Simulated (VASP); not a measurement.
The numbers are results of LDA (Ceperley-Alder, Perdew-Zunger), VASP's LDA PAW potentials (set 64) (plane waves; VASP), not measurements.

A VASP calculation is set up with these files.

KPOINTS:
```
k-points along high-symmetry lines
15
Line-mode
Reciprocal
  0.000000   0.000000   0.000000 ! GAMMA
  0.500000  -0.500000   0.500000 ! H

  0.500000  -0.500000   0.500000 ! H
  0.000000  -0.000000   0.500000 ! N

  0.000000  -0.000000   0.500000 ! N
  0.000000   0.000000   0.000000 ! GAMMA

  0.000000   0.000000   0.000000 ! GAMMA
  0.250000   0.250000   0.250000 ! P

  0.250000   0.250000   0.250000 ! P
  0.500000  -0.500000   0.500000 ! H

  0.250000   0.250000   0.250000 ! P
  0.000000  -0.000000   0.500000 ! N
```

**POSCAR**
```
K
1
   -2.5207137189     2.5207137189     2.5207137189
    2.5207137189    -2.5207137189     2.5207137189
    2.5207137189     2.5207137189    -2.5207137189
K
1
Direct
  0.0000000000   0.0000000000   0.0000000000
```

### INCAR
```
! general
SYSTEM = K
PREC   = Accurate
ENCUT  = 400
LREAL  = F
LASPH  = T   ! aspherical one-centre terms
ICHARG = 11   ! fixed density

! electronic loop
EDIFF  = 1E-7
NELM   = 100   ! most electronic steps
ALGO   = Normal

! smearing
ISMEAR = 0   ! Gaussian
SIGMA  = 0.05   ! width (eV)

! output
LWAVE  = F
LCHARG = F
LORBIT = 11   ! lm-projected
```

POTCAR, in this order: K_sv (LDA.64 set). Program: vasp_std. Read from the step before: CHGCAR.

Output

**OSZICAR**
```
       N       E                     dE             d eps       ncg     rms          rms(c)
DAV:   1     0.397770629013E+02    0.39777E+02   -0.33763E+03  1440   0.720E+02
DAV:   2    -0.101419466651E+00   -0.39878E+02   -0.39596E+02  1456   0.218E+02
DAV:   3    -0.129030969487E+01   -0.11889E+01   -0.11840E+01  2432   0.303E+01
DAV:   4    -0.130548491430E+01   -0.15175E-01   -0.15173E-01  2104   0.299E+00
DAV:   5    -0.130564418556E+01   -0.15927E-03   -0.15927E-03  2392   0.192E-01
DAV:   6    -0.130564470584E+01   -0.52028E-06   -0.52026E-06  2232   0.114E-02
DAV:   7    -0.130564471076E+01   -0.49176E-08   -0.49181E-08  2384   0.696E-04
   1 F= -.13056447E+01 E0= -.13052564E+01  d E =-.776650E-03
```

OUTCAR:
```
 val. band max:        0.5405808777   @ k =   0.0714   0.0714   0.4286

 cond. band min:       0.5567504438   @ k =   0.1071  -0.1071   0.5000



 k-point     1 :       0.0000    0.0000    0.0000
  band No.  band energies     occupation
      1     -31.7377      2.00000
      2     -15.4038      2.00000
      3     -15.4038      2.00000
      4     -15.4038      2.00000
      5      -2.3644      2.00000
      6       4.2868      0.00000
      7       4.2868      0.00000
      8       4.2869      0.00000

 k-point     2 :       0.0357   -0.0357    0.0357
  band No.  band energies     occupation
      1     -31.7375      2.00000
      2     -15.4058      2.00000
      3     -15.4048      2.00000
      4     -15.4048      2.00000
      5      -2.3285      2.00000
      6       4.2524      0.00000
      7       4.2524      0.00000
      8       4.3075      0.00000

 k-point     3 :       0.0714   -0.0714    0.0714
  band No.  band energies     occupation
      1     -31.7369      2.00000
      2     -15.4115      2.00000
      3     -15.4076      2.00000
      4     -15.4076      2.00000
      5      -2.2214      2.00000
      6       4.1599      0.00000
      7       4.1599      0.00000
      8       4.3696      0.00000

 k-point     4 :       0.1071   -0.1071    0.1071
  band No.  band energies     occupation
      1     -31.7359      2.00000
      2     -15.4202      2.00000
      3     -15.4121      2.00000
      4     -15.4121      2.00000
      5      -2.0452      2.00000
      6       4.0337      0.00000
      7       4.0339      0.00000
      8       4.4842      0.00000

 k-point     5 :       0.1429   -0.1429    0.1429
  band No.  band energies     occupation
      1     -31.7346      2.00000
      2     -15.4309      2.00000
      3     -15.4182      2.00000
      4     -15.4182      2.00000
      5      -1.8034      2.00000
      6       3.8998      0.00000
      7       3.8998      0.00000
      8       4.0874      0.00000
...
```

The density is held fixed in this step, so its total energy and stress have no physical meaning. K is a metal: one band crosses the Fermi level, and the "val. band max" and "cond. band min" in the log are only the sampled states on either side of the Fermi level of this run, not the edges of a gap. That level and the occupations come from filling the k-points on the path alone, which don't sample the zone evenly, so they are not the metal's true ones. The Fermi level has to be taken from the self-consistent run on a regular mesh.

The compound is K in the bcc structure. It was relaxed first, which changed the volume by -13 %.
